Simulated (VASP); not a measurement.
# VASP 6.6.1 run: Na$_{2}$S

INCAR

```
ENCUT = 520
LCHARG = .FALSE.
NBANDS = 17
ISMEAR = -1
NSW = 0
PREC = Accurate
IBRION = -1
ISIF = 2
LASPH = .TRUE.
SIGMA = 0.02
LREAL = .FALSE.
LWAVE = .FALSE.
NELM = 76
GGA = PE
EDIFF = 1E-7
NELECT = 14
```

KPOINTS

```
KPOINTS created by Atomic Simulation Environment
0
Gamma
8 8 8
0 0 0
```

POSCAR

```
S  Na
 1.0000000000000000
     0.0000000000000000    3.2391552886000001    3.2635710319000002
     3.2391552886000001    0.0000000000000000    3.2635710319000002
     3.2391552886000001    3.2391552886000001    0.0000000000000000
 S   Na
   1   2
Cartesian
  0.0000000000000000  0.0000000000000000  0.0000000000000000
  1.6195776443000001  1.6195776443000001  1.6317855159500001
  4.8587329329000006  4.8587329329000006  4.8953565478500014
```

The recommended PBE PAW datasets give the neutral cell 20 valence electrons.

Command

```
mpirun -np 1 vasp_std
```

OSZICAR

```
N       E                     dE             d eps       ncg     rms          rms(c)
DAV:   1     0.114870995530E+03    0.11487E+03   -0.70017E+03  2007   0.797E+02
DAV:   2     0.552362879910E+01   -0.10935E+03   -0.10669E+03  2160   0.255E+02
DAV:   3     0.845402701252E-01   -0.54391E+01   -0.54215E+01  2505   0.621E+01
DAV:   4    -0.476686404591E-02   -0.89307E-01   -0.89284E-01  2414   0.838E+00
DAV:   5    -0.734718142598E-02   -0.25803E-02   -0.25802E-02  2700   0.133E+00    0.126E+01
DAV:   6     0.681651840385E+01    0.68239E+01   -0.30899E+00  2599   0.105E+01    0.642E+00
DAV:   7     0.139236776879E+02    0.71072E+01   -0.45417E+00  2591   0.154E+01    0.233E+01
DAV:   8     0.138920836268E+02   -0.31594E-01   -0.46020E-01  2111   0.379E+00    0.301E+01
DAV:   9     0.138947901516E+02    0.27065E-02   -0.42728E-02  2485   0.159E+00    0.407E+01
DAV:  10     0.139103364460E+02    0.15546E-01   -0.54078E-02  2018   0.255E+00    0.104E+02
DAV:  11     0.139107962525E+02    0.45981E-03   -0.76084E-04  2909   0.225E-01    0.105E+02
DAV:  12     0.138861042401E+02   -0.24692E-01   -0.39764E-02  2534   0.247E+00    0.208E+01
DAV:  13     0.138842616718E+02   -0.18426E-02   -0.30056E-03  2433   0.501E-01    0.863E+00
DAV:  14     0.138836215467E+02   -0.64013E-03   -0.49817E-04  2235   0.277E-01    0.684E+00
DAV:  15     0.138823886968E+02   -0.12328E-02   -0.13567E-03  2062   0.458E-01    0.547E-01
DAV:  16     0.138823458230E+02   -0.42874E-04   -0.51792E-05  2468   0.722E-02    0.173E-01
DAV:  17     0.138823077679E+02   -0.38055E-04   -0.20210E-05  2043   0.508E-02    0.815E-02
DAV:  18     0.138823040929E+02   -0.36750E-05   -0.13991E-06  2285   0.120E-02    0.114E-02
DAV:  19     0.138823039620E+02   -0.13088E-06   -0.19793E-07  2289   0.532E-03    0.651E-03
DAV:  20     0.138823038874E+02   -0.74589E-07   -0.23565E-08  1894   0.197E-03
   1 F= 0.13882304E+02 E0= 0.13882304E+02  d E =-.157130E-11
```

It converged. Results: pressure -92.8 GPa.

Problem. What is wrong with this input?

Solution. Wrong number of electrons. On sound settings PBE gives a gap of 2.55 eV on its mesh and a pressure of 1.0 GPa for the intended cell.

The VASP run behind this (3 atoms in its input) took 71 s of wall time on one MPI rank of Intel Xeon Platinum 8488C. The host was shared with other jobs, which can slow a run.
